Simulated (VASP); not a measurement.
Given:

```yaml
crystal:
  lattice:
    - [0.00000, 2.26611, 2.26611]
    - [2.26611, 0.00000, 2.26611]
    - [2.26611, 2.26611, 0.00000]
  atoms:
    - { symbol: Nb, position: [0.00000, 0.00000, 0.00000] }
    - { symbol: C, position: [0.50000, 0.50000, 0.50000] }
```

Computed with PW91 GGA, VASP's PBE PAW potentials (set 64) (plane waves; VASP). Settings: 520 eV cut-off, 14×14×14 Γ-centred mesh, first-order Methfessel-Paxton smearing of 0.10 eV, potentials Nb_sv C.

Give the stress tensor in GPa (positive for a compressed cell).

```
-8.28   0.00   0.00
 0.00  -8.28   0.00
 0.00   0.00  -8.28
```
The pressure is its mean diagonal, -8.28 GPa.

The compound is NbC in the rock salt structure. This cell is one point of a volume scan, at 1.03 of the reference volume. The electron count is odd and the run is not spin-polarised, which forces a metal.
